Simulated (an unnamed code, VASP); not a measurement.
# HfO2: VASP beside the unnamed code

Aim: how closely do two programs agree when they are given the same cell, functional and k mesh? The cell is taken from a series of runs on this material, whose earlier steps may have relaxed, scaled, displaced or heated it; both programs get it as it stands.

Calculated with the unnamed code; plane waves, with VASP 6.6.1 beside it; LDA.

### Step 1. The starting structure

The cell holds 3 atoms: 1 Hf and 2 O. Its edges and angles: a = 3.196 Å, b = 3.196 Å, c = 28.308 Å, α = 90.0°, β = 90.0°, γ = 120.0°. Vacuum lies along c.

Coordinates:

```
Hf O
1.0
     3.19568    0.00000    0.00000
    -1.59784    2.76754    0.00000
     0.00000    0.00000   28.30800
Hf O
1 2
Direct
  0.00000 0.00000 0.35326
  0.33333 0.66667 0.38697
  0.66667 0.33333 0.31954
```

### Step 2. VASP: zone-centre phonons, LDA

Second derivatives magnify differences that forces hide, and they need a tight electronic threshold.

Lines of VASP's logs that name or quote its potential files are left out.

INCAR reads:

```
SYSTEM = HfO2
PREC = Accurate
ENCUT = 600
EDIFF = 1E-08
NELM = 120
ISMEAR = 0
SIGMA = 0.01
LREAL = .FALSE.
ALGO = Normal
GGA = PW92
NBANDS = 17
LASPH = .TRUE.
LORBIT = 11
LWAVE = .FALSE.
LCHARG = .FALSE.
ISIF = 2
IBRION = 8
LEPSILON = .TRUE.
GGA_COMPAT = .FALSE.
EFERMI = MIDGAP
NELMDL = -8
KPAR = 2
```

POSCAR reads:

```
HfO2
1.0
    3.1956789448      0.0000000000      0.0000000000
   -1.5978394724      2.7675391486      0.0000000000
    0.0000000000      0.0000000000     28.3080000000
Hf O
1 2
Direct
    0.0000000000      0.0000000000      0.3532570298
    0.3333333333      0.6666666667      0.3869696237
    0.6666666667      0.3333333333      0.3195444359
```

KPOINTS reads:

```
Automatic mesh
0
Gamma
9 9 1
0 0 0
```

Potentials, in the order of the species: Hf_pv and O (LDA family, release 64).

Run with:

```console
> mpirun -np 2 vasp_std
```

Numbers of over 12 decimals in the logs are rounded to 6 here.

Output:

```text
[banner, memory and clock lines left out]
running    2 mpi-ranks, on    1 nodes
 distrk:  each k-point on    1 cores,    2 groups
 distr:  one band on    1 cores,    1 groups

 POSCAR found type information on POSCAR HfO
 POSCAR found :  2 types and       3 ions
|                                                                             |
|               ----> ADVICE to this user running VASP <----                  |
|                                                                             |
|     You enforced a specific xc type in the INCAR file but a different       |
|     [... a line on the potential file left out ...]
|     I HOPE YOU KNOW WHAT YOU ARE DOING!                                     |
|                                                                             |

 LDA part: xc-table for (Slater(with rela. corr.)+PW92), standard interpolation
 POSCAR, INCAR and KPOINTS ok, starting setup
 FFT: planning ... GRIDC
 FFT: planning ... GRID_SOFT
 FFT: planning ... GRID
 WAVECAR not read
 entering main loop
       N       E                     dE             d eps       ncg     rms          rms(c)
DAV:   1     0.155549623538E+03    0.15555E+03   -0.10711E+04   504   0.106E+03
DAV:   2    -0.151269167394E+02   -0.17068E+03   -0.16260E+03   559   0.226E+02
DAV:   3    -0.372819516169E+02   -0.22155E+02   -0.22094E+02   509   0.859E+01
DAV:   4    -0.376065475759E+02   -0.32460E+00   -0.32401E+00   566   0.121E+01
DAV:   5    -0.376109039108E+02   -0.43563E-02   -0.43531E-02   568   0.133E+00
DAV:   6    -0.376110152108E+02   -0.11130E-03   -0.11128E-03   575   0.205E-01
DAV:   7    -0.376110189304E+02   -0.37196E-05   -0.37193E-05   568   0.351E-02
DAV:   8    -0.376110190724E+02   -0.14204E-06   -0.14217E-06   583   0.697E-03    0.628E+01
DAV:   9    -0.325307987603E+02    0.50802E+01   -0.29046E+01   448   0.346E+01    0.523E+01
DAV:  10    -0.323631915604E+02    0.16761E+00   -0.30053E+00   491   0.128E+01    0.148E+01
DAV:  11    -0.322361309613E+02    0.12706E+00   -0.79228E-01   600   0.525E+00    0.175E+00
DAV:  12    -0.322293348526E+02    0.67961E-02   -0.33177E-02   557   0.135E+00    0.186E+00
DAV:  13    -0.322289415087E+02    0.39334E-03   -0.30902E-03   591   0.389E-01    0.594E-01
DAV:  14    -0.322291093571E+02   -0.16785E-03   -0.66709E-04   518   0.184E-01    0.263E-01
[...]
DAV:  23    -0.322306254140E+02   -0.16311E-04   -0.52800E-07   482   0.220E-03    0.775E-04
DAV:  24    -0.322306281762E+02   -0.27622E-05   -0.62629E-08   540   0.723E-04    0.206E-04
DAV:  25    -0.322306299966E+02   -0.18204E-05   -0.70688E-09   467   0.365E-04    0.127E-04
DAV:  26    -0.322306303101E+02   -0.31348E-06   -0.47357E-10   428   0.145E-04    0.449E-04
DAV:  27    -0.322306305542E+02   -0.24413E-06   -0.14376E-09   345   0.164E-04    0.103E-04
DAV:  28    -0.322306305747E+02   -0.20533E-07    0.13624E-10   425   0.561E-05    0.110E-04
DAV:  29    -0.322306305852E+02   -0.10521E-07    0.18592E-10   353   0.408E-05    0.585E-06
DAV:  30    -0.322306305895E+02   -0.42091E-08    0.23320E-10   405   0.185E-05
   1 F= -.32230631E+02 E0= -.32230631E+02  d E =0.000000E+00
 Linear response reoptimize wavefunctions to high precision
DAV:   1    -0.322306305924E+02   -0.29718E-08    0.25016E-10   415   0.187E-05
DAV:   2    -0.322306305924E+02    0.21828E-10    0.23759E-10   397   0.325E-06
 Linear response G [H, r] |phi>, progress :
  Direction:   1
       N       E                     dE             d eps       ncg     rms
RMM:   1    -0.947244700153E+02   -0.94724E+02    0.75107E+02   601   0.190E+02
RMM:   2    -0.883787560463E+02    0.63457E+01   -0.25777E+01   712   0.333E+01
RMM:   3    -0.884985621558E+02   -0.11981E+00   -0.11103E+00   809   0.507E+00
RMM:   4    -0.885087719026E+02   -0.10210E-01   -0.74239E-02   876   0.134E+00
RMM:   5    -0.885090016562E+02   -0.22975E-03   -0.62307E-03   836   0.294E-01
RMM:   6    -0.885090572252E+02   -0.55569E-04   -0.45237E-04   881   0.829E-02
RMM:   7    -0.885090616210E+02   -0.43958E-05   -0.47098E-05   862   0.214E-02
RMM:   8    -0.885090619363E+02   -0.31527E-06   -0.92828E-05   881   0.601E-03
[...]
RMM:   7    -0.840533733776E-01    0.28320E-02   -0.91919E-03   748   0.494E-01    0.875E-02
RMM:   8    -0.839868792037E-01    0.66494E-04   -0.17693E-03   771   0.176E-01    0.726E-02
RMM:   9    -0.839755421818E-01    0.11337E-04   -0.39764E-04   733   0.957E-02    0.226E-02
RMM:  10    -0.839598143656E-01    0.15728E-04   -0.11844E-04   786   0.459E-02    0.209E-02
RMM:  11    -0.841457010364E-01   -0.18589E-03   -0.29148E-04   770   0.575E-02    0.149E-02
RMM:  12    -0.840905092577E-01    0.55192E-04   -0.36869E-05   771   0.202E-02    0.559E-03
RMM:  13    -0.840387044383E-01    0.51805E-04   -0.10623E-05   782   0.115E-02    0.544E-03
RMM:  14    -0.840117869736E-01    0.26917E-04   -0.85200E-06   777   0.710E-03    0.215E-03
RMM:  15    -0.840132439881E-01   -0.14570E-05   -0.25878E-05   784   0.682E-03    0.214E-03
RMM:  16    -0.840065384147E-01    0.67056E-05   -0.39477E-05   750   0.281E-03    0.845E-04
RMM:  17    -0.840031107562E-01    0.34277E-05   -0.21074E-05   767   0.167E-03    0.370E-04
RMM:  18    -0.840021934687E-01    0.91729E-06   -0.12193E-05   750   0.664E-04    0.242E-04
RMM:  19    -0.840025742352E-01   -0.38077E-06   -0.24683E-06   745   0.522E-04    0.815E-05
[...]
RMM:  15    -0.210420121190E+00   -0.12149E-08   -0.84654E-08  1470   0.587E-05    0.418E-06
 first order change of Fermi-energy   0.28385E-03
 force on displaced ion       1 direction 1 :  -8.645   0.000   0.000
 Born effective charge ion    1 direction 1 :   6.102   0.000   0.000
 Linear response progress:
  Degree of freedom:   2/  4
       N       E                     dE             d eps       ncg     rms          rms(c)
RMM:   1    -0.310151705307E+00   -0.31015E+00    0.22394E+00   530   0.950E+00
RMM:   2    -0.304394790149E+00    0.57569E-02   -0.35596E-02   661   0.131E+00    0.424E-01
RMM:   3    -0.302503032266E+00    0.18918E-02   -0.20397E-03   742   0.240E-01    0.237E-01
RMM:   4    -0.301523372000E+00    0.97966E-03   -0.77528E-04   831   0.152E-01    0.161E-01
RMM:   5    -0.301029041989E+00    0.49433E-03   -0.65497E-04   855   0.116E-01    0.337E-02
RMM:   6    -0.301032366689E+00   -0.33247E-05   -0.39135E-05   796   0.326E-02    0.240E-02
RMM:   7    -0.301049051200E+00   -0.16685E-04   -0.48680E-06   824   0.113E-02    0.161E-02
RMM:   8    -0.301059924483E+00   -0.10873E-04   -0.79196E-06   762   0.113E-02    0.376E-03
RMM:   9    -0.301045887881E+00    0.14037E-04   -0.13742E-05   808   0.145E-02    0.619E-03
RMM:  10    -0.301054776987E+00   -0.88891E-05   -0.49242E-06   800   0.710E-03    0.148E-03
RMM:  11    -0.301056082402E+00   -0.13054E-05   -0.80197E-08   796   0.322E-03    0.192E-03
RMM:  12    -0.301058265324E+00   -0.21829E-05   -0.16466E-06   782   0.235E-03    0.599E-04
RMM:  13    -0.301058693108E+00   -0.42778E-06   -0.73992E-07   809   0.121E-03    0.756E-04
RMM:  14    -0.301058192890E+00    0.50022E-06    0.86549E-08   803   0.599E-04    0.374E-04
RMM:  15    -0.301058437657E+00   -0.24477E-06    0.77172E-08   799   0.431E-04    0.869E-05
RMM:  16    -0.301058677634E+00   -0.23998E-06    0.48368E-08   787   0.256E-04    0.719E-05
RMM:  17    -0.301058631337E+00    0.46297E-07    0.19524E-07   800   0.188E-04    0.530E-05
RMM:  18    -0.301058702406E+00   -0.71069E-07   -0.41669E-08   794   0.133E-04    0.832E-06
RMM:  19    -0.301058674755E+00    0.27651E-07    0.98248E-08   804   0.131E-04    0.130E-05
RMM:  20    -0.301058680127E+00   -0.53716E-08   -0.49421E-08   798   0.863E-05    0.203E-06
 first order change of Fermi-energy   0.66920E-05
 force on displaced ion       1 direction 3 :  -0.000  -0.000 -28.833
 Born effective charge ion    1 direction 3 :   0.000   0.000   1.013
 Linear response progress:
  Degree of freedom:   3/  4
       N       E                     dE             d eps       ncg     rms          rms(c)
RMM:   1    -0.357890040445E+00   -0.35789E+00    0.31049E-01  3283   0.390E+00
RMM:   2    -0.353975331929E+00    0.39147E-02   -0.91910E-03  2364   0.628E-01    0.977E-01
RMM:   3    -0.355078740190E+00   -0.11034E-02   -0.97418E-04  2248   0.198E-01    0.572E-01
RMM:   4    -0.357138223176E+00   -0.20595E-02   -0.85476E-04  2226   0.195E-01    0.412E-02
RMM:   5    -0.356900431194E+00    0.23779E-03   -0.46427E-05  2406   0.397E-02    0.339E-02
RMM:   6    -0.356815018983E+00    0.85412E-04   -0.34579E-06  2510   0.118E-02    0.298E-02
RMM:   7    -0.356788490545E+00    0.26528E-04   -0.43289E-07  2337   0.437E-03    0.964E-03
RMM:   8    -0.356770837387E+00    0.17653E-04   -0.13087E-07  2352   0.214E-03    0.895E-04
RMM:   9    -0.356775496875E+00   -0.46595E-05    0.87395E-09  2678   0.829E-04    0.980E-04
RMM:  10    -0.356775293849E+00    0.20303E-06    0.16174E-07  2692   0.260E-04    0.259E-04
RMM:  11    -0.356774349391E+00    0.94446E-06   -0.14526E-07  2573   0.159E-04    0.145E-04
RMM:  12    -0.356774367961E+00   -0.18570E-07   -0.12579E-07  2753   0.855E-05    0.319E-05
RMM:  13    -0.356774350455E+00    0.17506E-07   -0.52661E-08  2698   0.575E-05    0.124E-05
RMM:  14    -0.356774355274E+00   -0.48195E-08   -0.47854E-08  2520   0.523E-05    0.284E-06
 first order change of Fermi-energy   0.25778E-04
 force on displaced ion       2 direction 1 : -10.633   0.003   0.003
 Born effective charge ion    2 direction 1 :  -3.051  -0.000  -0.000
 Linear response progress:
  Degree of freedom:   4/  4
       N       E                     dE             d eps       ncg     rms          rms(c)
RMM:   1    -0.394282422796E+00   -0.39428E+00    0.26963E-01   924   0.374E+00
RMM:   2    -0.388704525020E+00    0.55779E-02   -0.87004E-03   671   0.615E-01    0.801E-01
RMM:   3    -0.389162285474E+00   -0.45776E-03   -0.15397E-03   705   0.221E-01    0.500E-01
RMM:   4    -0.390607365492E+00   -0.14451E-02   -0.14742E-03   689   0.222E-01    0.568E-02
RMM:   5    -0.390175909830E+00    0.43146E-03   -0.10511E-04   683   0.551E-02    0.303E-02
RMM:   6    -0.389827537971E+00    0.34837E-03   -0.16181E-05   679   0.284E-02    0.139E-02
RMM:   7    -0.389850775658E+00   -0.23238E-04   -0.29447E-06   713   0.850E-03    0.758E-03
RMM:   8    -0.389786211793E+00    0.64564E-04   -0.58454E-06   716   0.920E-03    0.459E-03
RMM:   9    -0.389794574807E+00   -0.83630E-05   -0.19872E-07   687   0.205E-03    0.200E-03
RMM:  10    -0.389767507097E+00    0.27068E-04   -0.19847E-06   734   0.460E-03    0.212E-03
RMM:  11    -0.389762637140E+00    0.48700E-05   -0.44644E-07   780   0.204E-03    0.108E-03
RMM:  12    -0.389755823017E+00    0.68141E-05   -0.23988E-07   760   0.130E-03    0.271E-04
RMM:  13    -0.389751290260E+00    0.45328E-05   -0.14480E-07   801   0.961E-04    0.291E-04
RMM:  14    -0.389749479037E+00    0.18112E-05   -0.11657E-07   794   0.776E-04    0.194E-04
RMM:  15    -0.389749070400E+00    0.40864E-06   -0.10543E-08   789   0.250E-04    0.868E-05
RMM:  16    -0.389748903268E+00    0.16713E-06    0.43778E-08   795   0.247E-04    0.692E-05
RMM:  17    -0.389748612591E+00    0.29068E-06   -0.13459E-07   776   0.161E-04    0.341E-05
RMM:  18    -0.389748449387E+00    0.16320E-06   -0.20586E-07   777   0.108E-04    0.179E-05
RMM:  19    -0.389748415937E+00    0.33450E-07   -0.17724E-07   794   0.109E-04    0.700E-06
RMM:  20    -0.389748407469E+00    0.84680E-08   -0.18292E-07   784   0.704E-05    0.373E-06
RMM:  21    -0.389748392953E+00    0.14515E-07   -0.73287E-08   760   0.839E-05    0.117E-06
RMM:  22    -0.389748391815E+00    0.11387E-08   -0.24528E-08   748   0.597E-05    0.131E-06
 first order change of Fermi-energy  -0.31709E+01
 force on displaced ion       2 direction 3 :  -0.000   0.000 -16.468
 Born effective charge ion    2 direction 3 :  -0.000  -0.000  -0.507
 Born effective charges drift removed
 Linear response finished
```

[end of part 1 of 2]

[Lines on the potential files, build, host, timing and source positions are cut from VASP's logs without a mark.]

[Logs are printed without paths, hosts, clocks, repeated set-up lines and the standing remarks that a program may print on its own settings, such as how far it seeks lower states.]

[Hosts, paths, dates, database ids (printed as entryN), source tags and the programs' standing remarks are cut or masked in the printed files.]

[VASP runs that did not converge can be left out without a line of their own.]
